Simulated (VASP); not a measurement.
Computed with PBEsol GGA, VASP's PBE PAW potentials (set 64) (plane waves; VASP 6.6.1).

Input for VASP

**INCAR**
```
# general
SYSTEM =NaI
PREC   =Normal
ENCUT  =400
LREAL  =.FALSE.
LASPH  =.TRUE.

# electronic loop
EDIFF  =1E-5
NELM   =100
NELMIN =4
ALGO   =Fast
LMAXMIX=4

# smearing
ISMEAR =0
SIGMA  =0.05

# functional
GGA    =PS

# ions
IBRION =2
NSW    =20
ISIF   =2
EDIFFG =-0.03

# output
LWAVE  =.FALSE.
LCHARG =.FALSE.
```

File POSCAR:
```
NaI
1
    0.0000000000     3.2046230446     3.2046230446
    3.2046230446     0.0000000000     3.2046230446
    3.2046230446     3.2046230446     0.0000000000
Na I
1 1
Direct
  0.0000000000   0.0000000000   0.0000000000
  0.5000000000   0.5000000000   0.5000000000
```

KPOINTS:
```
Automatic mesh
0
Gamma
8 8 8
0 0 0
```

POTCAR, in this order: Na_pv I (PBE.64 set). Program: vasp_std.

What VASP printed:

**OUTCAR**
```
 ion  position               nearest neighbor table
   1  0.000  0.000  0.000-
   2  0.500  0.500  0.500-
  LATTYP: Found a face centered cubic cell.
 ALAT       =     6.4092460892
 Subroutine PRICEL returns:
 Original cell was already a primitive cell.
 Subroutine GETGRP returns: Found 48 space group operations
The static configuration has the point symmetry O_h .
The dynamic configuration has the point symmetry O_h .
 Subroutine INISYM returns: Found 48 space group operations
 Subroutine IBZKPT returns following result:
 Found     29 irreducible k-points:

 Following reciprocal coordinates:
            Coordinates               Weight
  0.000000  0.000000  0.000000      1.000000
  0.125000  0.000000  0.000000      8.000000
  0.250000  0.000000  0.000000      8.000000
  0.375000  0.000000  0.000000      8.000000
  0.500000  0.000000  0.000000      4.000000
  0.125000  0.125000  0.000000      6.000000
  0.250000  0.125000  0.000000     24.000000
  0.375000  0.125000  0.000000     24.000000
  0.500000  0.125000  0.000000     24.000000
 -0.375000  0.125000  0.000000     24.000000
 -0.250000  0.125000  0.000000     24.000000
 -0.125000  0.125000  0.000000     12.000000
  0.250000  0.250000  0.000000      6.000000
  0.375000  0.250000  0.000000     24.000000
  0.500000  0.250000  0.000000     24.000000
 -0.375000  0.250000  0.000000     24.000000
 -0.250000  0.250000  0.000000     12.000000
  0.375000  0.375000  0.000000      6.000000
  0.500000  0.375000  0.000000     24.000000
 -0.375000  0.375000  0.000000     12.000000
  0.500000  0.500000  0.000000      3.000000
  0.375000  0.250000  0.125000     24.000000
  0.500000  0.250000  0.125000     48.000000
 -0.375000  0.250000  0.125000     24.000000
  0.500000  0.375000  0.125000     24.000000
 -0.375000  0.375000  0.125000     48.000000
 -0.250000  0.375000  0.125000     24.000000
 -0.375000  0.500000  0.125000     12.000000
 -0.250000  0.500000  0.250000      6.000000
   k-points           NKPTS =     29   k-points in BZ     NKDIM =     29   number of bands    NBANDS=     11
   number of dos      NEDOS =    301   number of ions     NIONS =      2
   total plane-waves  NPLWV =  13824
   dimension x,y,z NGX =    24 NGY =   24 NGZ =   24
   dimension x,y,z NGXF=    48 NGYF=   48 NGZF=   48
   ions per type =               1   1
   PREC   = normal    normal or accurate (medium, high low for compatibility)
   ISTART =      0    job   : 0-new  1-cont  2-samecut
   ICHARG =      2    charge: 1-file 2-atom 10-const
   ISPIN  =      1    spin polarized calculation?
   LNONCOLLINEAR =      F non collinear calculations
   LSORBIT =      F    spin-orbit coupling
   INIWAV =      1    electr: 0-lowe 1-rand  2-diag
   ENCUT  =  400.0 eV  29.40 Ry    5.42 a.u.   7.39  7.39  7.39*2*pi/ulx,y,z
   NELM   =    100;   NELMIN=  4; NELMDL= -5     # of ELM steps
   EDIFF  = 0.1E-04   stopping-criterion for ELM
   LREAL  =      F    real-space projection
   NLSPLINE    = F    spline interpolate recip. space projectors
   LMAXMIX     =    4 max onsite mixed and CHGCAR
   VOSKOWN=      0    Vosko Wilk Nusair interpolation
   EDIFFG = -.3E-01   stopping-criterion for IOM
   NSW    =     20    number of steps for IOM
   NBLOCK =      1;   KBLOCK =     20    inner block; outer block
   IBRION =      2    ionic relax: 0-MD 1-quasi-New 2-CG
   NFREE  =      1    steps in history (QN), initial steepest desc. (CG)
   ISIF   =      2    stress and relaxation
   ISYM   =      2    0-nonsym 1-usesym 2-fastsym
   TEIN   =    0.0    initial temperature
   TEBEG  =    0.0;   TEEND  =   0.0 temperature during run
   SMASS  =  -3.00    Nose mass-parameter (am)
...
```

File OSZICAR:
```
       N       E                     dE             d eps       ncg     rms          rms(c)
DAV:   1     0.719595759511E+02    0.71960E+02   -0.60464E+03   646   0.951E+02
DAV:   2    -0.228040314409E+00   -0.72188E+02   -0.67726E+02   685   0.217E+02
DAV:   3    -0.559195692998E+01   -0.53639E+01   -0.53367E+01   767   0.629E+01
DAV:   4    -0.573340998863E+01   -0.14145E+00   -0.14140E+00   832   0.111E+01
DAV:   5    -0.573565504802E+01   -0.22451E-02   -0.22450E-02   745   0.127E+00    0.143E+00
RMM:   6    -0.567787248460E+01    0.57783E-01   -0.62615E-02   640   0.179E+00    0.941E-01
RMM:   7    -0.566840163517E+01    0.94708E-02   -0.75716E-02   638   0.151E+00    0.469E-01
RMM:   8    -0.566908759615E+01   -0.68596E-03   -0.46786E-03   649   0.962E-01    0.986E-02
RMM:   9    -0.566891332575E+01    0.17427E-03   -0.11462E-03   699   0.345E-01    0.410E-02
RMM:  10    -0.566893423422E+01   -0.20908E-04   -0.22827E-04   780   0.174E-01    0.430E-02
RMM:  11    -0.566893697821E+01   -0.27440E-05   -0.26810E-05   551   0.512E-02
   1 F= -.56689370E+01 E0= -.56689370E+01  d E =-.566894E+01
```

File OUTCAR:
```
------------------------ aborting loop because EDIFF is reached ----------------------------------------
  FORCE on cell =-STRESS in cart. coord.  units (eV):
  Direction    XX          YY          ZZ          XY          YZ          ZX
  --------------------------------------------------------------------------------------
  Total       -0.1239944     -0.1239944     -0.1239944      0.0000000      0.0000000      0.0000000
  in kB       -3.0182274     -3.0182274     -3.0182274      0.0000000      0.0000000      0.0000000
  external PRESSURE =      -3.0182274 kB  Pullay stress =       0.0000000 kB
  volume of cell :       65.82
      direct lattice vectors                 reciprocal lattice vectors
     0.000000000  3.204623045  3.204623045    -0.156024591  0.156024591  0.156024591
     3.204623045  0.000000000  3.204623045     0.156024591 -0.156024591  0.156024591
     3.204623045  3.204623045  0.000000000     0.156024591  0.156024591 -0.156024591
  FREE ENERGIE OF THE ION-ELECTRON SYSTEM (eV)
  ---------------------------------------------------
  free  energy   TOTEN  =        -5.6689369782 eV

  energy  without entropy=       -5.6689369782  energy(sigma->0) =       -5.66893698

 reached required accuracy - stopping structural energy minimisation
```
(Selected blocks of OUTCAR.)

The compound is NaI in the rock salt structure. It was relaxed first.
